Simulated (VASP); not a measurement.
Calculation: PBE GGA with spin-orbit coupling, VASP's PBE PAW potentials (set 64) (plane waves; VASP).

Input for VASP

File KPOINTS:
```
K-points
0
gamma
  2 5 2
```

INCAR:
```
LNONCOLLINEAR=.TRUE.
ISMEAR=0
ALGO=Normal   # blocked Davidson
GGA=PE   # PBE
MAGMOM=60*0.0
LASPH=.TRUE.
SYSTEM=Bi2S3
LORBIT=11   # lm-projected
LMAXMIX=4   # l cut-off of mixed one-centre charges
EDIFF=1E-6   # SCF stop (eV)
LCHARG=.FALSE.
LSORBIT=.TRUE.
SIGMA=0.01   # width (eV)
ENCUT=300   # plane-wave cut-off (eV)
PREC=Accurate
NELM=100   # most electronic steps
LWAVE=.FALSE.
ISIF=2   # forces and stress, cell fixed
LREAL=Auto   # projection in real space or not
GGA_COMPAT=.FALSE.
```

### POSCAR
```
Bi2S3
1
   11.4985230000     0.0000000000     0.0000000000
    0.0000000000     3.9650080000     0.0000000000
    0.0000000000     0.0000000000    11.0691030000
Bi S
8 12
Direct
  0.0175500000   0.2500000000   0.3263400000
  0.9824500000   0.7500000000   0.6736600000
  0.4824500000   0.7500000000   0.8263400000
  0.5175500000   0.2500000000   0.1736600000
  0.1564700000   0.7500000000   0.0326400000
  0.8435300000   0.2500000000   0.9673600000
  0.3435300000   0.2500000000   0.5326400000
  0.6564700000   0.7500000000   0.4673600000
  0.4517900000   0.7500000000   0.3712500000
  0.5482100000   0.2500000000   0.6287500000
  0.0482100000   0.2500000000   0.8712500000
  0.9517900000   0.7500000000   0.1287500000
  0.1216000000   0.7500000000   0.4435500000
  0.8784000000   0.2500000000   0.5564500000
  0.3784000000   0.2500000000   0.9435500000
  0.6216000000   0.7500000000   0.0564500000
  0.7106400000   0.2500000000   0.3086600000
  0.2893600000   0.7500000000   0.6913400000
  0.7893600000   0.7500000000   0.8086600000
  0.2106400000   0.2500000000   0.1913400000
```

POTCAR, in this order: Bi_d S (PBE.64 set). Program: vasp_ncl.

What VASP printed:

**OUTCAR**
```
 ion  position               nearest neighbor table
   1  0.018  0.250  0.326-  13 2.65  13 2.65  20 2.68  14 3.01  12 3.05  12 3.05
   2  0.982  0.750  0.674-  14 2.65  14 2.65  19 2.68  13 3.01  11 3.05  11 3.05
   3  0.482  0.750  0.826-  15 2.65  15 2.65  18 2.68  16 3.01  10 3.05  10 3.05
   4  0.518  0.250  0.174-  16 2.65  16 2.65  17 2.68  15 3.01   9 3.05   9 3.05
   5  0.156  0.750  0.033-  12 2.58  20 2.72  20 2.72  11 2.94  11 2.94
   6  0.844  0.250  0.967-  11 2.58  19 2.72  19 2.72  12 2.94  12 2.94
   7  0.344  0.250  0.533-  10 2.58  18 2.72  18 2.72   9 2.94   9 2.94
   8  0.656  0.750  0.467-   9 2.58  17 2.72  17 2.72  10 2.94  10 2.94
   9  0.452  0.750  0.371-   8 2.58   7 2.94   7 2.94   4 3.05   4 3.05
  10  0.548  0.250  0.629-   7 2.58   8 2.94   8 2.94   3 3.05   3 3.05
  11  0.048  0.250  0.871-   6 2.58   5 2.94   5 2.94   2 3.05   2 3.05
  12  0.952  0.750  0.129-   5 2.58   6 2.94   6 2.94   1 3.05   1 3.05
  13  0.122  0.750  0.444-   1 2.65   1 2.65   2 3.01
  14  0.878  0.250  0.556-   2 2.65   2 2.65   1 3.01
  15  0.378  0.250  0.944-   3 2.65   3 2.65   4 3.01
  16  0.622  0.750  0.056-   4 2.65   4 2.65   3 3.01
  17  0.711  0.250  0.309-   4 2.68   8 2.72   8 2.72
  18  0.289  0.750  0.691-   3 2.68   7 2.72   7 2.72
  19  0.789  0.750  0.809-   2 2.68   6 2.72   6 2.72
  20  0.211  0.250  0.191-   1 2.68   5 2.72   5 2.72
  LATTYP: Found a simple orthorhombic cell.
 ALAT       =     3.9650080000
 B/A-ratio  =     2.7916975199
 C/A-ratio  =     2.8999999496
...
```

OSZICAR:
```
       N       E                     dE             d eps       ncg     rms          rms(c)
DAV:   1     0.186856198802E+04    0.18686E+04   -0.66640E+04  5608   0.124E+03
DAV:   2     0.194882564141E+03   -0.16737E+04   -0.16164E+04  5976   0.389E+02
DAV:   3    -0.769000754515E+02   -0.27178E+03   -0.26033E+03  6692   0.182E+02
DAV:   4    -0.958893448362E+02   -0.18989E+02   -0.18633E+02  6544   0.470E+01
DAV:   5    -0.969184489293E+02   -0.10291E+01   -0.10242E+01  7776   0.101E+01    0.174E+01
DAV:   6    -0.919711206927E+02    0.49473E+01   -0.10408E+01  7240   0.100E+01    0.122E+01
DAV:   7    -0.920863614240E+02   -0.11524E+00   -0.30027E+00  6504   0.354E+00    0.623E+00
DAV:   8    -0.920942437407E+02   -0.78823E-02   -0.33882E-01  7248   0.259E+00    0.143E+00
DAV:   9    -0.920890659386E+02    0.51778E-02   -0.40866E-02  6704   0.774E-01    0.605E-01
DAV:  10    -0.920886830383E+02    0.38290E-03   -0.13135E-02  8000   0.335E-01    0.325E-01
DAV:  11    -0.920893757989E+02   -0.69276E-03   -0.14832E-03  7336   0.116E-01    0.131E-01
DAV:  12    -0.920898066049E+02   -0.43081E-03   -0.68826E-04  6040   0.825E-02    0.526E-02
DAV:  13    -0.920898874989E+02   -0.80894E-04   -0.22841E-04  8128   0.395E-02    0.416E-02
DAV:  14    -0.920899028414E+02   -0.15342E-04   -0.25187E-05  6952   0.221E-02    0.242E-02
DAV:  15    -0.920899135718E+02   -0.10730E-04   -0.16498E-05  6136   0.140E-02    0.845E-03
DAV:  16    -0.920899138596E+02   -0.28774E-06   -0.20329E-06  5016   0.556E-03
   1 F= -.92089914E+02 E0= -.92089914E+02  d E =-.201294E-78  mag=    -0.0000    -0.0000     0.0000
```

File OUTCAR:
```
------------------------ aborting loop because EDIFF is reached ----------------------------------------
  FORCE on cell =-STRESS in cart. coord.  units (eV):
  Direction    XX          YY          ZZ          XY          YZ          ZX
  --------------------------------------------------------------------------------------
  Total        8.7793411      9.9053300      9.1235704      0.0000000      0.0000000      0.0000000
  in kB       27.8723733     31.4471271     28.9652215      0.0000000      0.0000000      0.0000000
  external PRESSURE =      29.4282407 kB  Pullay stress =       0.0000000 kB
  volume of cell :      504.66
      direct lattice vectors                 reciprocal lattice vectors
    11.498523000  0.000000000  0.000000000     0.086967691  0.000000000  0.000000000
     0.000000000  3.965008000  0.000000000     0.000000000  0.252206301  0.000000000
     0.000000000  0.000000000 11.069103000     0.000000000  0.000000000  0.090341557
 POSITION                                       TOTAL-FORCE (eV/Angst)
 -----------------------------------------------------------------------------------
      0.20180      0.99125      3.61229        -0.315162      0.000000     -0.089516
     11.29672      2.97376      7.45681         0.315162     -0.000000      0.089516
      5.54746      2.97376      9.14684         0.315162     -0.000000     -0.089516
      5.95106      0.99125      1.92226        -0.315162      0.000000      0.089516
      1.79917      2.97376      0.36130         0.211455     -0.000000     -0.240794
      9.69935      0.99125     10.70781        -0.211455      0.000000      0.240794
      3.95009      0.99125      5.89585        -0.211455      0.000000     -0.240794
      7.54844      2.97376      5.17326         0.211455      0.000000      0.240794
      5.19492      2.97376      4.10940        -0.211495     -0.000000     -0.146611
      6.30361      0.99125      6.95970         0.211495      0.000000      0.146611
      0.55434      0.99125      9.64396         0.211495      0.000000     -0.146611
     10.94418      2.97376      1.42515        -0.211495      0.000000      0.146611
      1.39822      2.97376      4.90970         0.283458     -0.000000      0.143923
     10.10030      0.99125      6.15940        -0.283458      0.000000     -0.143923
      4.35104      0.99125     10.44425        -0.283458      0.000000      0.143923
      7.14748      2.97376      0.62485         0.283458     -0.000000     -0.143923
      8.17131      0.99125      3.41659         0.330410     -0.000000     -0.160957
      3.32721      2.97376      7.65251        -0.330410     -0.000000      0.160957
      9.07647      2.97376      8.95114        -0.330410      0.000000     -0.160957
      2.42205      0.99125      2.11796         0.330410     -0.000000      0.160957
 -----------------------------------------------------------------------------------
    total drift:                                0.000000      0.000000      0.000000
  FREE ENERGIE OF THE ION-ELECTRON SYSTEM (eV)
  ---------------------------------------------------
  free  energy   TOTEN  =       -92.0899138596 eV

  energy  without entropy=      -92.0899138596  energy(sigma->0) =      -92.08991386

 total charge

# of ion       s       p       d       tot
------------------------------------------
    1        1.614   1.049   9.973  12.636
    2        1.614   1.049   9.973  12.636
    3        1.614   1.049   9.973  12.636
    4        1.614   1.049   9.973  12.636
    5        1.609   1.059   9.972  12.641
    6        1.609   1.059   9.972  12.641
    7        1.609   1.059   9.972  12.641
    8        1.609   1.059   9.972  12.641
    9        1.358   2.343   0.000   3.701
   10        1.358   2.343   0.000   3.701
   11        1.358   2.343   0.000   3.701
   12        1.358   2.343   0.000   3.701
   13        1.360   2.339   0.000   3.698
   14        1.360   2.339   0.000   3.698
   15        1.360   2.339   0.000   3.698
   16        1.360   2.339   0.000   3.698
   17        1.363   2.329   0.000   3.692
   18        1.363   2.329   0.000   3.692
   19        1.363   2.329   0.000   3.692
   20        1.363   2.329   0.000   3.692
--------------------------------------------------
tot         29.217  36.477  79.779 145.473

 magnetization (x)

# of ion       s       p       d       tot
------------------------------------------
    1        0.000   0.000   0.000   0.000
    2        0.000   0.000   0.000   0.000
    3        0.000   0.000   0.000   0.000
    4        0.000   0.000   0.000   0.000
    5        0.000   0.000   0.000   0.000
    6        0.000   0.000   0.000   0.000
    7        0.000   0.000   0.000   0.000
    8        0.000   0.000   0.000   0.000
    9        0.000   0.000   0.000   0.000
   10        0.000   0.000   0.000   0.000
   11        0.000   0.000   0.000   0.000
   12        0.000   0.000   0.000   0.000
   13        0.000   0.000   0.000   0.000
   14        0.000   0.000   0.000   0.000
   15        0.000   0.000   0.000   0.000
   16        0.000   0.000   0.000   0.000
   17        0.000   0.000   0.000   0.000
   18        0.000   0.000   0.000   0.000
   19        0.000   0.000   0.000   0.000
   20        0.000   0.000   0.000   0.000
--------------------------------------------------
tot          0.000   0.000   0.000   0.000

 magnetization (y)

# of ion       s       p       d       tot
------------------------------------------
    1        0.000  -0.000   0.000  -0.000
    2        0.000  -0.000   0.000  -0.000
    3       -0.000   0.000  -0.000   0.000
    4       -0.000   0.000  -0.000   0.000
    5       -0.000  -0.000   0.000  -0.000
    6       -0.000  -0.000   0.000  -0.000
    7        0.000   0.000  -0.000   0.000
    8        0.000   0.000  -0.000   0.000
    9        0.000   0.000   0.000   0.000
   10        0.000   0.000   0.000   0.000
...
```
(Selected blocks of OUTCAR.)

At this cut-off the stress carries a Pulay error, which pulls relaxed volumes low.

The structure comes from a computed database's Bi2S3 entry (Pnma), with the cell scaled. It was not relaxed at this level, so the pressure and forces are not those of an equilibrium structure. The run is one of a series of settings (GGA_COMPAT = .FALSE., LNONCOLLINEAR = .TRUE., LSORBIT = .TRUE., MAGMOM = 0.0 0.0 0.0 0.0 0.0 0.0 0.0 0.0 0.0 0.0 0.0 0.0 0.0 0.0 0.0 0.0 0.0 0.0 0.0 0.0 0.0 0.0 0.0 0.0 0.0 0.0 0.0 0.0 0.0 0.0 0.0 0.0 0.0 0.0 0.0 0.0 0.0 0.0 0.0 0.0 0.0 0.0 0.0 0.0 0.0 0.0 0.0 0.0 0.0 0.0 0.0 0.0 0.0 0.0 0.0 0.0 0.0 0.0 0.0 0.0, program vasp_ncl against the base run), some of them coarse on purpose.
